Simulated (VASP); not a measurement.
Output of a VASP run:

**OUTCAR**
```
 ion  position               nearest neighbor table
   1  0.000  0.000  0.000-   2 2.57   3 2.57   3 2.57   2 2.57   3 2.57   2 2.57
   2  0.333  0.667  0.250-   1 2.57   1 2.57   1 2.57
   3  0.667  0.333  0.750-   1 2.57   1 2.57   1 2.57
  LATTYP: Found a hexagonal cell.
 ALAT       =     3.6600000192
 C/A-ratio  =     1.5901639261
 Subroutine PRICEL returns:
 Original cell was already a primitive cell.
 Subroutine GETGRP returns: Found 12 space group operations
The static configuration has the point symmetry D_3d.
The dynamic configuration has the point symmetry D_3d.
 Subroutine INISYM returns: Found 12 space group operations
 Subroutine IBZKPT returns following result:
 Found     24 irreducible k-points:

 Following reciprocal coordinates:
            Coordinates               Weight
  0.000000  0.000000  0.000000      1.000000
  0.166667 -0.000000  0.000000      6.000000
  0.333333 -0.000000  0.000000      6.000000
  0.500000  0.000000  0.000000      3.000000
  0.166667  0.166667  0.000000      6.000000
  0.333333  0.166667  0.000000     12.000000
  0.333333  0.333333  0.000000      2.000000
  0.000000  0.000000  0.250000      2.000000
  0.166667 -0.000000  0.250000      6.000000
 -0.000000  0.166667  0.250000      6.000000
  0.333333 -0.000000  0.250000      6.000000
 -0.000000  0.333333  0.250000      6.000000
  0.500000  0.000000  0.250000      6.000000
  0.166667  0.166667  0.250000     12.000000
  0.333333  0.166667  0.250000     12.000000
 -0.166667  0.500000  0.250000     12.000000
  0.333333  0.333333  0.250000      4.000000
  0.000000  0.000000  0.500000      1.000000
  0.166667 -0.000000  0.500000      6.000000
  0.333333 -0.000000  0.500000      6.000000
  0.500000  0.000000  0.500000      3.000000
  0.166667  0.166667  0.500000      6.000000
  0.333333  0.166667  0.500000     12.000000
  0.333333  0.333333  0.500000      2.000000
   k-points           NKPTS =     24   k-points in BZ     NKDIM =     24   number of bands    NBANDS=     16
   number of dos      NEDOS =    301   number of ions     NIONS =      3
   total plane-waves  NPLWV =  37632
   dimension x,y,z NGX =    28 NGY =   28 NGZ =   48
   dimension x,y,z NGXF=    56 NGYF=   56 NGZF=   96
   ions per type =               1   2
   PREC   = accura    normal or accurate (medium, high low for compatibility)
   ISTART =      0    job   : 0-new  1-cont  2-samecut
   ICHARG =      2    charge: 1-file 2-atom 10-const
   ISPIN  =      1    spin polarized calculation?
   LNONCOLLINEAR =      F non collinear calculations
   LSORBIT =      F    spin-orbit coupling
   INIWAV =      1    electr: 0-lowe 1-rand  2-diag
   ENCUT  =  520.0 eV  38.22 Ry    6.18 a.u.   6.81  6.81 10.82*2*pi/ulx,y,z
   NELM   =    100;   NELMIN=  2; NELMDL= -5     # of ELM steps
   EDIFF  = 0.1E-05   stopping-criterion for ELM
   LREAL  =      F    real-space projection
   NLSPLINE    = F    spline interpolate recip. space projectors
   LMAXMIX     =    4 max onsite mixed and CHGCAR
   VOSKOWN=      0    Vosko Wilk Nusair interpolation
   EDIFFG = -.2E-01   stopping-criterion for IOM
   NSW    =     60    number of steps for IOM
   NBLOCK =      1;   KBLOCK =     60    inner block; outer block
   IBRION =      2    ionic relax: 0-MD 1-quasi-New 2-CG
   NFREE  =      1    steps in history (QN), initial steepest desc. (CG)
   ISIF   =      3    stress and relaxation
   ISYM   =      2    0-nonsym 1-usesym 2-fastsym
   TEIN   =    0.0    initial temperature
   TEBEG  =    0.0;   TEEND  =   0.0 temperature during run
   SMASS  =  -3.00    Nose mass-parameter (am)
   PSTRESS=    0.0 pullay stress
   NELECT =      24.0000    total number of electrons
   EFERMI =   0.00;   METHOD = LEGACY
   ISMEAR =     0;   SIGMA  =   0.05  broadening in eV -4-tet -1-fermi 0-gaus
   IALGO  =     38    algorithm
   LDIAG  =      T    sub-space diagonalisation (order eigenvalues)
   IMIX   =      4    mixing-type and parameters
     AMIX     =   0.40;   BMIX     =  1.00
...
```

### OSZICAR
```
...
DAV:   5    -0.234990572635E+02   -0.41104E-02   -0.41103E-02  1224   0.105E+00    0.167E+01
DAV:   6    -0.214384744417E+02    0.20606E+01   -0.87075E+00   904   0.165E+01    0.840E+00
DAV:   7    -0.213822680224E+02    0.56206E-01   -0.64989E-01  1184   0.488E+00    0.380E+00
DAV:   8    -0.213868969336E+02   -0.46289E-02   -0.81665E-02  1056   0.198E+00    0.761E-01
DAV:   9    -0.213877725027E+02   -0.87557E-03   -0.10431E-02  1072   0.730E-01    0.435E-01
DAV:  10    -0.213880607915E+02   -0.28829E-03   -0.17580E-03  1056   0.315E-01    0.163E-01
DAV:  11    -0.213880313184E+02    0.29473E-04   -0.17410E-04  1080   0.889E-02    0.511E-02
DAV:  12    -0.213880605658E+02   -0.29247E-04   -0.64253E-05   928   0.552E-02    0.266E-02
DAV:  13    -0.213880598502E+02    0.71554E-06   -0.20698E-06   848   0.875E-03
   1 F= -.22032560E+02 E0= -.22032560E+02  d E =-.220326E+02
       N       E                     dE             d eps       ncg     rms          rms(c)
DAV:   1    -0.213893821181E+02   -0.13216E-02   -0.14697E-02   848   0.105E+00    0.157E-01
DAV:   2    -0.213891514585E+02    0.23066E-03   -0.90377E-04   904   0.274E-01    0.574E-02
DAV:   3    -0.213890858797E+02    0.65579E-04   -0.25219E-04  1200   0.118E-01    0.283E-02
DAV:   4    -0.213890871135E+02   -0.12339E-05   -0.17108E-05  1000   0.298E-02    0.165E-02
DAV:   5    -0.213890871780E+02   -0.64508E-07   -0.73560E-06  1104   0.142E-02
   2 F= -.22032671E+02 E0= -.22032671E+02  d E =-.110714E-03
       N       E                     dE             d eps       ncg     rms          rms(c)
DAV:   1    -0.213923094703E+02   -0.32224E-02   -0.64226E-02   832   0.219E+00    0.328E-01
DAV:   2    -0.213912881395E+02    0.10213E-02   -0.40111E-03   864   0.574E-01    0.119E-01
DAV:   3    -0.213910007221E+02    0.28742E-03   -0.11101E-03  1168   0.248E-01    0.595E-02
DAV:   4    -0.213910106080E+02   -0.98859E-05   -0.76896E-05   992   0.625E-02    0.354E-02
DAV:   5    -0.213910157477E+02   -0.51397E-05   -0.33134E-05  1200   0.296E-02    0.212E-02
DAV:   6    -0.213910170094E+02   -0.12617E-05   -0.11194E-05  1312   0.198E-02    0.417E-03
DAV:   7    -0.213910164911E+02    0.51830E-06   -0.39807E-07   496   0.553E-03
   3 F= -.22032671E+02 E0= -.22032671E+02  d E =-.110469E-03
       N       E                     dE             d eps       ncg     rms          rms(c)
DAV:   1    -0.213904702153E+02    0.54679E-03   -0.11617E-02   832   0.930E-01    0.141E-01
DAV:   2    -0.213902790697E+02    0.19115E-03   -0.72448E-04   880   0.243E-01    0.508E-02
DAV:   3    -0.213902259302E+02    0.53140E-04   -0.20193E-04  1168   0.105E-01    0.253E-02
DAV:   4    -0.213902301054E+02   -0.41751E-05   -0.14013E-05   976   0.267E-02    0.150E-02
DAV:   5    -0.213902332742E+02   -0.31688E-05   -0.55727E-06  1056   0.123E-02    0.894E-03
DAV:   6    -0.213902360279E+02   -0.27537E-05   -0.17452E-06   704   0.855E-03    0.137E-03
DAV:   7    -0.213902363511E+02   -0.32322E-06   -0.42846E-07   440   0.472E-03
   4 F= -.22032708E+02 E0= -.22032708E+02  d E =-.147616E-03
       N       E                     dE             d eps       ncg     rms          rms(c)
DAV:   1    -0.213904067368E+02   -0.17071E-03   -0.43493E-03   768   0.335E-01    0.463E-02
DAV:   2    -0.213904158103E+02   -0.90735E-05   -0.17843E-04   896   0.850E-02    0.206E-02
DAV:   3    -0.213904151491E+02    0.66116E-06   -0.41095E-06  1064   0.137E-02
   5 F= -.22032763E+02 E0= -.22032763E+02  d E =-.547228E-04
```

File OUTCAR:
```
------------------------ aborting loop because EDIFF is reached ----------------------------------------
 Edisp (eV)   -0.64235
  FORCE on cell =-STRESS in cart. coord.  units (eV):
  Direction    XX          YY          ZZ          XY          YZ          ZX
  --------------------------------------------------------------------------------------
  Total      -0.03252    -0.03252     0.05422     0.00000     0.00000     0.00000
  in kB      -0.76909    -0.76909     1.28208     0.00000     0.00000     0.00000
  external pressure =       -0.09 kB  Pullay stress =        0.00 kB
  volume of cell :       67.75
      direct lattice vectors                 reciprocal lattice vectors
     1.832857355 -3.174602085 -0.000000000     0.272798098 -0.157500054  0.000000000
     1.832857355  3.174602085  0.000000000     0.272798098  0.157500054 -0.000000000
     0.000000000  0.000000000  5.822177461     0.000000000 -0.000000000  0.171757046
 POSITION                                       TOTAL-FORCE (eV/Angst)
 -----------------------------------------------------------------------------------
      1.83286      3.17460      0.00000        -0.000000      0.000000      0.000000
      1.83286      1.05820      1.45112        -0.000000     -0.000000     -0.012041
      1.83286     -1.05820      4.37106         0.000000      0.000000      0.012041
 -----------------------------------------------------------------------------------
    total drift:                                0.000000      0.000000      0.000000
  FREE ENERGIE OF THE ION-ELECTRON SYSTEM (eV)
  ---------------------------------------------------
  free  energy   TOTEN  =       -22.0327625145 eV

  energy  without entropy=      -22.0327625145  energy(sigma->0) =      -22.03276251

 reached required accuracy - stopping structural energy minimisation
```
(Selected blocks of OUTCAR.)

POSCAR:
```
ZrS2
1
    1.8300000000    -3.1696530000     0.0000000000
    1.8300000000     3.1696530000     0.0000000000
    0.0000000000     0.0000000000     5.8200000000
Zr S
1 2
Direct
  0.0000000000   0.0000000000   0.0000000000
  0.3333330000   0.6666670000   0.2500000000
  0.6666670000   0.3333330000   0.7500000000
```

### Question
Write an INCAR and KPOINTS that could have produced this output.

### Answer
One answer among several that fit: the input of the run itself, PBE GGA with D3 dispersion (zero damping), plane waves, VASP's PBE PAW potentials (set 64).

**INCAR**
```
SYSTEM = ZrS2
PREC = Accurate
ENCUT = 520
EDIFF = 1E-6
NELM = 100
ALGO = Normal
LREAL = .FALSE.
LASPH = .TRUE.
ISMEAR = 0
SIGMA = 0.05
GGA = PE
IVDW = 11
LMAXMIX = 4
LWAVE = .FALSE.
LCHARG = .FALSE.
IBRION = 2
ISIF = 3
NSW = 60
EDIFFG = -0.02
```

**KPOINTS**
```
kpoints
0
gamma
 6 6 4
0 0 0
```

POTCAR, in this order: Zr_sv S (PBE.64 set). Program: vasp_std.

The compound is ZrS2 in the 1T layered structure. This run relaxes it. Symmetry was kept, so distortions that lower it aren't found. The start is the result of an earlier pass.
